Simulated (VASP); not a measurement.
Computed with LDA (Ceperley-Alder, Perdew-Zunger), VASP's LDA PAW potentials (set 64) (plane waves; VASP).

VASP ran on this input.

POSCAR:
```
TiO2
1.0
 -1.8496186908   1.8496186908   4.2125389394
  1.8496186908  -1.8496186908   4.2125389394
  1.8496186908   1.8496186908  -4.2125389394
Ti O
2 4
Cart
 -0.0000000000   1.8496186908   2.1062694697
  0.0000000000   0.0000000000   0.0000000000
  0.0000000000   1.8496186908   0.2059239699
  0.0000000000  -0.0000000000   6.5247323790
 -0.0000000000   0.0000000000   1.9003454998
  0.0000000000   1.8496186908   4.0066149695
```

### KPOINTS
```
Automatic mesh
0
Gamma
8 8 8
0 0 0
```

**INCAR**
```
! general
SYSTEM  = TiO2
PREC    = Accurate
ENCUT   = 620   ! plane-wave cut-off (eV)
LREAL   = F   ! projection in real space or not
LASPH   = T   ! aspherical one-centre terms

! electronic loop
EDIFF   = 1E-6   ! SCF stop (eV)
NELM    = 100   ! most electronic steps
ALGO    = Normal   ! blocked Davidson
LMAXMIX = 4

! smearing
ISMEAR  = 0
SIGMA   = 0.05   ! width (eV)

! ions
IBRION  = 2   ! conjugate gradients
NSW     = 40   ! most ionic steps
ISIF    = 3
EDIFFG  = -0.02   ! ionic stop
PSTRESS = 300   ! kbar

! output
LWAVE   = F
LCHARG  = F
```

POTCAR, in this order: Ti_sv O (LDA.64 set). Program: vasp_std.

The run wrote:

File OUTCAR:
```
 ion  position               nearest neighbor table
   1  0.750  0.250  0.500-   4 1.86   5 1.86   4 1.86   5 1.86   3 1.90   6 1.90   2 2.80   2 2.80
                             2 2.80   2 2.80
   2  0.000  0.000  0.000-   3 1.86   6 1.86   3 1.86   6 1.86   5 1.90   4 1.90   1 2.80   1 2.80
                             1 2.80   1 2.80
   3  0.524  0.024  0.500-   2 1.86   2 1.86   1 1.90
   4  0.774  0.774  0.000-   1 1.86   1 1.86   2 1.90
   5  0.226  0.226  0.000-   1 1.86   1 1.86   2 1.90
   6  0.976  0.476  0.500-   2 1.86   2 1.86   1 1.90
  LATTYP: Found a body centered tetragonal cell.
 ALAT       =     3.6992373816
 C/A-ratio  =     2.2775175015
 Subroutine PRICEL returns:
 Original cell was already a primitive cell.
 Subroutine GETGRP returns: Found 16 space group operations
The static configuration has the point symmetry D_2d.
 The point group associated with its full space group is D_4h.
The dynamic configuration has the point symmetry D_2d.
 Subroutine INISYM returns: Found 16 space group operations
 Subroutine IBZKPT returns following result:
 Found     59 irreducible k-points:

 Following reciprocal coordinates:
            Coordinates               Weight
  0.000000  0.000000  0.000000      1.000000
...
```

### OSZICAR
```
       N       E                     dE             d eps       ncg     rms          rms(c)
DAV:   1     0.736044459930E+03    0.73604E+03   -0.27958E+04  3304   0.232E+03
DAV:   2     0.582096840335E+02   -0.67783E+03   -0.65580E+03  3468   0.633E+02
DAV:   3    -0.671486088402E+02   -0.12536E+03   -0.12129E+03  5188   0.232E+02
DAV:   4    -0.729921342943E+02   -0.58435E+01   -0.58363E+01  4380   0.531E+01
DAV:   5    -0.732195021851E+02   -0.22737E+00   -0.22731E+00  4640   0.927E+00    0.384E+01
DAV:   6    -0.583959776682E+02    0.14824E+02   -0.99948E+01  4120   0.107E+02    0.135E+01
DAV:   7    -0.581229165104E+02    0.27306E+00   -0.13484E+01  4412   0.320E+01    0.105E+01
DAV:   8    -0.581256561179E+02   -0.27396E-02   -0.21213E+00  4360   0.157E+01    0.284E+00
DAV:   9    -0.580555586110E+02    0.70098E-01   -0.67784E-01  4316   0.860E+00    0.986E-01
DAV:  10    -0.580614316856E+02   -0.58731E-02   -0.63738E-02  3700   0.210E+00    0.263E-01
DAV:  11    -0.580601740555E+02    0.12576E-02   -0.90156E-03  4128   0.667E-01    0.639E-02
DAV:  12    -0.580602444971E+02   -0.70442E-04   -0.96516E-04  4652   0.310E-01    0.738E-02
DAV:  13    -0.580602149048E+02    0.29592E-04   -0.24074E-04  4316   0.125E-01    0.110E-02
DAV:  14    -0.580602152512E+02   -0.34639E-06   -0.93997E-06  4196   0.253E-02
   1 F= -.47266300E+02 E0= -.47266300E+02  d E =-.472663E+02
```

### OUTCAR
```
------------------------ aborting loop because EDIFF is reached ----------------------------------------
  FORCE on cell =-STRESS in cart. coord.  units (eV):
  Direction    XX          YY          ZZ          XY          YZ          ZX
  --------------------------------------------------------------------------------------
  Total       10.8327660     10.8327660     10.8006967      0.0000000      0.0000000      0.0000000
  in kB      301.0797976    301.0797976    300.1884815      0.0000000      0.0000000      0.0000000
  external PRESSURE =       0.7826923 kB  Pullay stress =     300.0000000 kB
  volume of cell :       57.65
      direct lattice vectors                 reciprocal lattice vectors
    -1.849618691  1.849618691  4.212538939     0.000000000  0.270325988  0.118693265
     1.849618691 -1.849618691  4.212538939     0.270325988  0.000000000  0.118693265
     1.849618691  1.849618691 -4.212538939     0.270325988  0.270325988  0.000000000
 POSITION                                       TOTAL-FORCE (eV/Angst)
 -----------------------------------------------------------------------------------
     -0.00000      1.84962      2.10627         0.000000      0.000000      0.000000
      0.00000      0.00000      0.00000         0.000000      0.000000      0.000000
      0.00000      1.84962      0.20592         0.000000      0.000000     -0.001153
      0.00000      0.00000      6.52473        -0.000000     -0.000000     -0.001153
      0.00000      0.00000      1.90035         0.000000      0.000000      0.001153
      0.00000      1.84962      4.00661        -0.000000     -0.000000      0.001153
 -----------------------------------------------------------------------------------
    total drift:                                0.000000      0.000000     -0.000000
  FREE ENERGIE OF THE ION-ELECTRON SYSTEM (eV)
  ---------------------------------------------------
  free  energy   TOTEN  =       -58.0602152512 eV

  energy  without entropy=      -58.0602152512  energy(sigma->0) =      -58.06021525
  enthalpy is  TOTEN    =       -47.2663000255 eV   P V=       10.7939152257

 reached required accuracy - stopping structural energy minimisation
```
(Selected blocks of OUTCAR.)

The compound is TiO2 in the anatase structure, one of several forms; rutile is the usual stable one. It was relaxed first under an external pressure of 30 GPa.
